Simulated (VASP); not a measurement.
# KAcTe2 (R-3m) in VASP: single point with PBE

Aim: the single point of KAcTe2 with PBE.

All numbers are computed with VASP 6.6.1; they aren't measurements. Logs are shortened: lines on timing, memory, paths and dates and some standing lists are left out, and cuts for length are marked.

## Step 1: The crystal as given

Symmetry: R-3m, No. 166, trigonal system. The conventional cell has a = 4.962 Å, b = 4.962 Å, c = 27.024 Å, α = 90.00°, β = 90.00°, γ = 120.00°. K (site symmetry -3m) is surrounded by 6 Te at 3.94 Å. Around Ac (site symmetry -3m) lie 6 Te at 3.38 Å. Around Te (site symmetry 3m) lie 3 Ac at 3.38 Å.

The cell comes from a database or a generator and needn't be the stable form of this composition.

## Step 2: Single point, PBE

INCAR

```
PREC = Accurate
ENCUT = 520
EDIFF = 1E-6
ISMEAR = 0
SIGMA = 0.05
LREAL = F
LASPH = T
NELM = 100
ALGO = Fast
ISIF = 2
LWAVE = F
LCHARG = F
GGA = PE
NBANDS = 24
```

KPOINTS

```
regular mesh
0
Gamma
  4 4 4
```

POSCAR

```
KAcTe2
1.0
    2.4812450240      1.4325474826      9.0078662750
   -2.4812450240      1.4325474826      9.0078662750
    0.0000000000     -2.8650949652      9.0078662750
K Ac Te
1 1 2
Direct
    0.5000000000      0.5000000000      0.5000000000
    0.0000000000      0.0000000000      0.0000000000
    0.2667000000      0.2667000000      0.2667000000
    0.7333000000      0.7333000000      0.7333000000
```

Potentials or basis: VASP PAW PBE potentials, release 64 (K_sv, Ac, Te).

Started as:

```console
cat potpaw_PBE.64/K_sv/POTCAR potpaw_PBE.64/Ac/POTCAR potpaw_PBE.64/Te/POTCAR > POTCAR
mpirun -np 1 vasp_std > vasp.out
```

OUTCAR:

```text
PREC = Accurate
   ENCUT = 520
   EDIFF = 1E-6
   ISMEAR = 0
   LREAL = F
   LASPH = T
   NELM = 100
   ISIF = 2
   GGA = PE

 ion  position               nearest neighbor table
   1  0.500  0.500  0.500-
   2  0.000  0.000  0.000-   4 3.38   4 3.38   3 3.38   3 3.38   4 3.38   3 3.38
   3  0.267  0.267  0.267-   2 3.38   2 3.38   2 3.38
   4  0.733  0.733  0.733-   2 3.38   2 3.38   2 3.38

  LATTYP: Found a trigonal (rhomboedric) cell.
 ALAT       =     9.4525353206
 COS(alpha) =     0.8621925539

  Lattice vectors:

 A1 = (   2.4812450240,   1.4325474826,   9.0078662750)
 A2 = (  -2.4812450240,   1.4325474826,   9.0078662750)
 A3 = (   0.0000000000,  -2.8650949652,   9.0078662750)

Analysis of symmetry for initial positions (statically):
=====================================================================
 Subroutine PRICEL returns:
 Original cell was already a primitive cell.

 Routine SETGRP: Setting up the symmetry group for a
 trigonal (rhombohedral) supercell.

 Subroutine GETGRP returns: Found 12 space group operations
 (whereof 12 operations were pure point group operations)
 out of a pool of 12 trial point group operations.

The static configuration has the point symmetry D_3d.

Analysis of symmetry for dynamics (positions and initial velocities):
=====================================================================
 Subroutine PRICEL returns:
 Original cell was already a primitive cell.

 Routine SETGRP: Setting up the symmetry group for a
 trigonal (rhombohedral) supercell.

 Subroutine GETGRP returns: Found 12 space group operations
 (whereof 12 operations were pure point group operations)
 out of a pool of 12 trial point group operations.

The dynamic configuration has the point symmetry D_3d.

 Subroutine INISYM returns: Found 12 space group operations
 (whereof 12 operations are pure point group operations),
 and found     1 'primitive' translations

----------------------------------------------------------------------------------------

                                     Primitive cell

  volume of cell :     192.1108

  direct lattice vectors                    reciprocal lattice vectors
     2.481245024  1.432547483  9.007866275     0.201511739  0.116342857  0.037004694
    -2.481245024  1.432547483  9.007866275    -0.201511739  0.116342857  0.037004694
     0.000000000 -2.865094965  9.007866275     0.000000000 -0.232685714  0.037004694

  length of vectors
     9.452535321  9.452535321  9.452535321     0.235609823  0.235609823  0.235609823

  position of ions in fractional coordinates (direct lattice)
     0.500000000  0.500000000  0.500000000
     0.000000000  0.000000000  0.000000000
     0.266700000  0.266700000  0.266700000
     0.733300000  0.733300000  0.733300000

  ion indices of the primitive-cell ions
   primitive index   ion index
                 1           1
                 2           2
                 3           3
                 4           4

----------------------------------------------------------------------------------------

 KPOINTS: regular mesh

Automatic generation of k-mesh.
 Grid dimensions read from file:
 generate k-points for:    4    4    4

 Generating k-lattice:

  Cartesian coordinates                     Fractional coordinates (reciprocal lattice)
     0.050377935  0.029085714  0.009251173     0.250000000  0.000000000  0.000000000
    -0.050377935  0.029085714  0.009251173     0.000000000  0.250000000  0.000000000
     0.000000000 -0.058171428  0.009251173     0.000000000  0.000000000  0.250000000

  Length of vectors
     0.058902456  0.058902456  0.058902456

  Shift w.r.t. Gamma in fractional coordinates (k-lattice)
     0.000000000  0.000000000  0.000000000

 Subroutine IBZKPT returns following result:
 ===========================================

 Found     13 irreducible k-points:

 Following reciprocal coordinates:
            Coordinates               Weight
  0.000000  0.000000  0.000000      1.000000
  0.250000  0.000000  0.000000      6.000000
  0.500000  0.000000  0.000000      3.000000
  0.250000  0.250000  0.000000      6.000000
  0.500000  0.250000  0.000000     12.000000
 -0.250000  0.250000  0.000000      6.000000
  0.500000  0.500000  0.000000      3.000000
  0.250000  0.250000  0.250000      2.000000
  0.500000  0.250000  0.250000      6.000000
 -0.250000  0.250000  0.250000      6.000000
  0.500000  0.500000  0.250000      6.000000
 -0.250000  0.500000  0.250000      6.000000
  0.500000  0.500000  0.500000      1.000000
   k-points           NKPTS =     13   k-points in BZ     NKDIM =     13   number of bands    NBANDS=     24
   number of dos      NEDOS =    301   number of ions     NIONS =      4
   total plane-waves  NPLWV = 343000
   dimension x,y,z NGX =    70 NGY =   70 NGZ =   70
   dimension x,y,z NGXF=   140 NGYF=  140 NGZF=  140
   ions per type =               1   1   2
   NGX,Y,Z   is equivalent  to a cutoff of  12.31, 12.31, 12.31 a.u.
   NGXF,Y,Z  is equivalent  to a cutoff of  24.62, 24.62, 24.62 a.u.
 SYSTEM =  unknown system
   PREC   = accura    normal or accurate (medium, high low for compatibility)
   ISTART =      0    job   : 0-new  1-cont  2-samecut
   ICHARG =      2    charge: 1-file 2-atom 10-const
   ISPIN  =      1    spin polarized calculation?
   LNONCOLLINEAR =      F non collinear calculations
   LSORBIT =      F    spin-orbit coupling
   LASPH  =      T    aspherical Exc in radial PAW
   ENCUT  =  520.0 eV  38.22 Ry    6.18 a.u.  17.58 17.58 17.58*2*pi/ulx,y,z
   NELM   =    100;   NELMIN=  2; NELMDL= -5     # of ELM steps
   EDIFF  = 0.1E-05   stopping-criterion for ELM
   LREAL  =      F    real-space projection
   EDIFFG = 0.1E-04   stopping-criterion for IOM
   NSW    =      0    number of steps for IOM
   IBRION =     -1    ionic relax: 0-MD 1-quasi-New 2-CG
   NFREE  =      0    steps in history (QN), initial steepest desc. (CG)
   ISIF   =      2    stress and relaxation
   ISYM   =      2    0-nonsym 1-usesym 2-fastsym
   POTIM  = 0.5000    time-step for ionic-motion
   TEBEG  =    0.0;   TEEND  =   0.0 temperature during run
   PSTRESS=    0.0 pullay stress
   NELECT =      32.0000    total number of electrons
   NUPDOWN=      -1.0000    fix difference up-down
   EMIN   =  10.00;   EMAX   =-10.00  energy-range for DOS
   EFERMI =   0.00;   METHOD = LEGACY
   ISMEAR =     0;   SIGMA  =   0.05  broadening in eV -4-tet -1-fermi 0-gaus
   EFERMI_NEDOS =   21; number of points for ismear=-14 and -15
   IALGO  =     68    algorithm
   IMIX   =      4    mixing-type and parameters
     AMIX     =   0.40;   BMIX     =  1.00
     AMIX_MAG =   1.60;   BMIX_MAG =  1.00
  volume/ion in A,a.u.               =      48.03       324.11
  Fermi-wavevector in a.u.,A,eV,Ry     =   0.900757  1.702183 11.039261  0.811363
  Thomas-Fermi vector in A             =   2.023754
   LORBIT       =      0    0 simple, 1 ext, 2 COOP (PROOUT), +10 PAW based schemes
   GGA     = PE    functional components
   LHFCALC =     F    Hartree Fock is set to
   AEXX    =    0.0000 exact exchange contribution
   IVDW    =     0    specifies the selected vdW correction
   LEPSILON=     F    determine dielectric tensor
   LRPA    =     F    only Hartree local field effects (RPA)
 non-spin polarized calculation
 RMM-DIIS sequential band-by-band and
 Gauss-broadening in eV      SIGMA  =   0.05
  energy-cutoff  :      520.00
  volume of cell :      192.11
 maximum number of plane-waves:      5188
   NGX = 35   NGY = 35   NGZ = 35

 number of electron      32.0000000 magnetization

 Free energy of the ion-electron system (eV)
  ---------------------------------------------------
  ext. energy  EPLUGINS =         0.00000000
  ---------------------------------------------------
  free energy    TOTEN  =       -17.16534325 eV

  energy without entropy =      -17.16534325  energy(sigma->0) =      -17.16534325

 E-fermi :   2.0569     XC(G=0):  -7.5011

 val. band max:        1.8270408210   @ k =   0.0000   0.0000   0.0000
 cond. band min:       3.9029633925   @ k =   0.5000   0.5000   0.0000
 fundamental gap:      2.0759225715
 Fermi energy:         2.0569217083

 k-point     1 :       0.0000    0.0000    0.0000
  band No.  band energies     occupation
      1     -32.8859      2.00000
      2     -28.4717      2.00000
      3     -12.7117      2.00000
      4     -12.5205      2.00000
      5     -12.5205      2.00000
      6     -11.9491      2.00000
[... 16 lines left out ...]
     23       6.5813      0.00000
     24       7.2266      0.00000

 k-point     2 :       0.2500    0.0000    0.0000
  band No.  band energies     occupation
      1     -32.8841      2.00000
      2     -28.4712      2.00000
      3     -12.6759      2.00000
      4     -12.6386      2.00000
      5     -12.5408      2.00000
      6     -11.9641      2.00000
[... 16 lines left out ...]
     23       6.6115      0.00000
     24       7.4114      0.00000

 k-point     3 :       0.5000    0.0000    0.0000
  band No.  band energies     occupation
      1     -32.8824      2.00000
      2     -28.4706      2.00000
      3     -12.7624      2.00000
      4     -12.6238      2.00000
      5     -12.5609      2.00000
      6     -11.9790      2.00000
[... 16 lines left out ...]
     23       6.9024      0.00000
     24       6.9347      0.00000
[... 217 lines left out ...]
 k-point    12 :      -0.2500    0.5000    0.2500
  band No.  band energies     occupation
      1     -32.8824      2.00000
      2     -28.4706      2.00000
      3     -12.7111      2.00000
      4     -12.6363      2.00000
      5     -12.6047      2.00000
      6     -11.9729      2.00000
[... 16 lines left out ...]
     23       6.7849      0.00000
     24       7.1597      0.00000

 k-point    13 :       0.5000    0.5000    0.5000
  band No.  band energies     occupation
      1     -32.8859      2.00000
      2     -28.4717      2.00000
      3     -12.7106      2.00000
      4     -12.5205      2.00000
      5     -12.5205      2.00000
      6     -11.9491      2.00000
[... 16 lines left out ...]
     23       6.9687      0.00000
     24       6.9914      0.00000

------------------------ aborting loop because EDIFF is reached ----------------------------------------

  FORCE on cell =-STRESS in cart. coord.  units (eV):
  Direction    XX          YY          ZZ          XY          YZ          ZX
  --------------------------------------------------------------------------------------
  -------------------------------------------------------------------------------------
  Total       -1.5406397     -1.5406397     -2.4707179      0.0000000     -0.0000000      0.0000000
  in kB      -12.8487184    -12.8487184    -20.6054392      0.0000000     -0.0000000      0.0000000
  external PRESSURE =     -15.4342920 kB  Pullay stress =       0.0000000 kB

 VOLUME and BASIS-vectors are now :
 -----------------------------------------------------------------------------
  energy-cutoff  :      520.00
  volume of cell :      192.11
      direct lattice vectors                 reciprocal lattice vectors
     2.481245024  1.432547483  9.007866275     0.201511739  0.116342857  0.037004694
    -2.481245024  1.432547483  9.007866275    -0.201511739  0.116342857  0.037004694
     0.000000000 -2.865094965  9.007866275     0.000000000 -0.232685714  0.037004694

 POSITION                                       TOTAL-FORCE (eV/Angst)
 -----------------------------------------------------------------------------------
      0.00000      0.00000     13.51180         0.000000     -0.000000     -0.000000
      0.00000      0.00000      0.00000        -0.000000     -0.000000     -0.000000
      0.00000      0.00000      7.20719        -0.000000      0.000000     -0.236724
      0.00000      0.00000     19.81641        -0.000000     -0.000000      0.236724
 -----------------------------------------------------------------------------------
    total drift:                               -0.000000     -0.000000      0.000000

  FREE ENERGIE OF THE ION-ELECTRON SYSTEM (eV)
  ---------------------------------------------------
  free  energy   TOTEN  =       -17.1653432478 eV

  energy  without entropy=      -17.1653432478  energy(sigma->0) =      -17.16534325
```

It took 4.7 min on 1 thread of AMD EPYC 9R45 (Zen 5), shared host; peak memory 0.71 GiB.

What came out:

```
Free energy            : -17.1653 eV
Pressure               : -1.5 GPa
Largest force          : 0.237 eV/Å
Band gap on the k mesh : 2.08 eV, indirect (least direct gap 2.27 eV)
```

Forces on the atoms (eV/Å):
```
K    0.000  0.000  0.000
Ac   0.000  0.000  0.000
Te   0.000  0.000 -0.237
Te   0.000  0.000  0.237
```

Stress tensor (GPa, compression positive):
```
-1.28  0.00  0.00
 0.00 -1.28  0.00
 0.00  0.00 -2.06
```

Levels at points of the mesh, in eV from the valence-band top:
| k point | band 13 | band 14 | band 15 | band 16 | band 17 | band 18 | band 19 | band 20 |
| --- | --- | --- | --- | --- | --- | --- | --- | --- |
| (0.00, 0.00, 0.00) | -1.15 | -0.32 | 0.00 | 0.00 | 2.27 | 2.94 | 2.94 | 3.04 |
| (0.50, 0.00, 0.00) | -1.03 | -0.99 | -0.64 | -0.40 | 2.32 | 3.88 | 3.98 | 4.37 |
| (0.50, 0.50, 0.00) | -1.00 | -0.93 | -0.50 | -0.39 | 2.08 | 3.58 | 3.71 | 4.35 |
| (0.50, 0.50, 0.50) | -1.14 | -0.90 | -0.04 | -0.04 | 2.83 | 2.97 | 2.97 | 3.48 |

Caveat: spin-orbit coupling is left out, which moves the levels of the heavy elements.
